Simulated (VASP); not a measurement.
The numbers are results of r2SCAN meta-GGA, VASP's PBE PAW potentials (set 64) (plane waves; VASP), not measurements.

VASP ran on this input.

**INCAR**
```
! general
SYSTEM =TiS2
PREC   =Accurate
ENCUT  =480
LREAL  =.False.
LASPH  =.True.

! electronic loop
EDIFF  =1E-6
NELM   =100
ALGO   =Normal
LMAXMIX=4
LMIXTAU=.True.

! smearing
ISMEAR =1
SIGMA  =0.1

! functional
METAGGA=R2SCAN

! ions
IBRION =2
NSW    =60
ISIF   =3
EDIFFG =-0.02

! output
LWAVE  =.False.
LCHARG =.False.
```

### KPOINTS
```
K-points
0
G
  10 10 5
```

POSCAR:
```
TiS2
1
    3.3386308744     0.0000000000     0.0000000000
   -1.6693154372     2.8913395009     0.0000000000
    0.0000000000     0.0000000000     5.7169838899
Ti S
1 2
Direct
  0.0000000000   0.0000000000   0.0000000000
  0.3333330000   0.6666670000   0.2508605097
  0.6666670000   0.3333330000   0.7491394903
```

POTCAR, in this order: Ti_sv S (PBE.64 set). Program: vasp_std.

Energy and stress use the plane-wave basis of the starting cell.

### Question
What does the run give for the energy per atom (σ→0), volume per atom?

### Answer

| Item | Result |
|---|---|
| energy per atom (σ→0) | -11.161 eV/atom |
| volume per atom | 20.07 Å³/atom |

File OSZICAR:
```
...
DAV:   3    -0.334824535775E+02    0.41130E-03   -0.46903E-03  2288   0.537E-01    0.772E-02
DAV:   4    -0.334823797290E+02    0.73848E-04   -0.67734E-04  1992   0.234E-01    0.427E-02
DAV:   5    -0.334823759321E+02    0.37968E-05   -0.55897E-05  2384   0.595E-02    0.247E-02
DAV:   6    -0.334823997490E+02   -0.23817E-04   -0.33292E-05  2560   0.448E-02    0.138E-02
DAV:   7    -0.334823952992E+02    0.44497E-05   -0.10641E-05  1896   0.378E-02    0.415E-03
DAV:   8    -0.334824031924E+02   -0.78932E-05   -0.10093E-05  1928   0.298E-02    0.204E-03
DAV:   9    -0.334824022303E+02    0.96207E-06   -0.27657E-06  1784   0.159E-02
  17 F= -.33482402E+02 E0= -.33482499E+02  d E =-.721713E-03
```

The compound is TiS2 in the 1T layered structure. This run relaxes it. Symmetry was kept, so distortions that lower it aren't found. The start is the result of an earlier pass.
